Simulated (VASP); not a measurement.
Computed with PBEsol GGA, VASP's PBE PAW potentials (set 64) (plane waves; VASP).

A VASP calculation is set up with these files.

### POSCAR
```
RuSi
1
    4.6902844827     0.0000000000     0.0000000000
    0.0000000000     4.6902844827     0.0000000000
    0.0000000000     0.0000000000     4.6902844827
Si Ru
4 4
Direct
  0.1616104416   0.3383895584   0.6616104416
  0.6616104416   0.1616104416   0.3383895584
  0.8383895584   0.8383895584   0.8383895584
  0.3383895584   0.6616104416   0.1616104416
  0.8685967457   0.6314032543   0.3685967457
  0.3685967457   0.8685967457   0.6314032543
  0.1314032543   0.1314032543   0.1314032543
  0.6314032543   0.3685967457   0.8685967457
```

File KPOINTS:
```
Automatic mesh
0
Gamma
5 5 5
0 0 0
```

### INCAR
```
# general
SYSTEM   =  RuSi
PREC     =  Accurate
ENCUT    =  500
LREAL    =  .FALSE.
LASPH    =  .TRUE.

# electronic loop
EDIFF    =  1E-6   # SCF stop (eV)
NELM     =  100   # most electronic steps
ALGO     =  Normal   # blocked Davidson
LMAXMIX  =  4   # l cut-off of mixed one-centre charges

# smearing
ISMEAR   =  0
SIGMA    =  0.05

# functional
GGA      =  PS   # PBEsol

# ions
IBRION   =  2   # conjugate gradients
NSW      =  40   # most ionic steps
ISIF     =  3   # ions, shape and volume
EDIFFG   =  -0.02

# output
LWAVE    =  .FALSE.
LCHARG   =  .FALSE.
```

POTCAR, in this order: Si Ru_pv (PBE.64 set). Program: vasp_std.

The run wrote:

**OSZICAR**
```
       N       E                     dE             d eps       ncg     rms          rms(c)
DAV:   1     0.724811490811E+03    0.72481E+03   -0.39872E+04   954   0.165E+03
DAV:   2    -0.363947596855E+02   -0.76121E+03   -0.74534E+03   972   0.493E+02
DAV:   3    -0.720330878189E+02   -0.35638E+02   -0.35022E+02  1171   0.954E+01
DAV:   4    -0.728122473831E+02   -0.77916E+00   -0.77644E+00  1116   0.128E+01
DAV:   5    -0.728259167593E+02   -0.13669E-01   -0.13658E-01  1196   0.180E+00    0.354E+01
DAV:   6    -0.698935536849E+02    0.29324E+01   -0.23703E+01  1081   0.278E+01    0.757E+00
DAV:   7    -0.694229050999E+02    0.47065E+00   -0.30901E+00  1069   0.980E+00    0.774E+00
DAV:   8    -0.692967921630E+02    0.12611E+00   -0.43509E-01  1068   0.359E+00    0.751E-01
DAV:   9    -0.692950817128E+02    0.17105E-02   -0.17084E-02  1190   0.645E-01    0.468E-01
DAV:  10    -0.692943882573E+02    0.69346E-03   -0.26769E-03  1084   0.335E-01    0.131E-01
DAV:  11    -0.692943632988E+02    0.24959E-04   -0.27354E-04  1110   0.909E-02    0.567E-02
DAV:  12    -0.692943638478E+02   -0.54906E-06   -0.16046E-05  1100   0.229E-02    0.116E-02
DAV:  13    -0.692943614119E+02    0.24359E-05   -0.24789E-06   691   0.995E-03    0.439E-03
DAV:  14    -0.692943612336E+02    0.17835E-06   -0.29212E-07   563   0.306E-03
   1 F= -.69294361E+02 E0= -.69294358E+02  d E =-.692944E+02
```

### OUTCAR
```
------------------------ aborting loop because EDIFF is reached ----------------------------------------
  FORCE on cell =-STRESS in cart. coord.  units (eV):
  Direction    XX          YY          ZZ          XY          YZ          ZX
  --------------------------------------------------------------------------------------
  Total       -0.0001764     -0.0001764     -0.0001764     -0.0000000     -0.0000000      0.0000000
  in kB       -0.0027392     -0.0027392     -0.0027392     -0.0000000     -0.0000000      0.0000000
  external PRESSURE =      -0.0027392 kB  Pullay stress =       0.0000000 kB
  volume of cell :      103.18
      direct lattice vectors                 reciprocal lattice vectors
     4.690284483  0.000000000  0.000000000     0.213206684  0.000000000  0.000000000
     0.000000000  4.690284483  0.000000000     0.000000000  0.213206684  0.000000000
     0.000000000  0.000000000  4.690284483     0.000000000  0.000000000  0.213206684
 POSITION                                       TOTAL-FORCE (eV/Angst)
 -----------------------------------------------------------------------------------
      0.75800      1.58714      3.10314        -0.000019      0.000019     -0.000019
      3.10314      0.75800      1.58714        -0.000019     -0.000019      0.000019
      3.93229      3.93229      3.93229         0.000019      0.000019      0.000019
      1.58714      3.10314      0.75800         0.000019     -0.000019     -0.000019
      4.07397      2.96146      1.72882         0.002934     -0.002934      0.002934
      1.72882      4.07397      2.96146         0.002934      0.002934     -0.002934
      0.61632      0.61632      0.61632        -0.002934     -0.002934     -0.002934
      2.96146      1.72882      4.07397        -0.002934      0.002934      0.002934
 -----------------------------------------------------------------------------------
    total drift:                               -0.000000     -0.000000     -0.000000
  FREE ENERGIE OF THE ION-ELECTRON SYSTEM (eV)
  ---------------------------------------------------
  free  energy   TOTEN  =       -69.2943612336 eV

  energy  without entropy=      -69.2943550177  energy(sigma->0) =      -69.29435813

 reached required accuracy - stopping structural energy minimisation
```
(Selected blocks of OUTCAR.)

The compound is RuSi in the B20 structure. It was relaxed first.
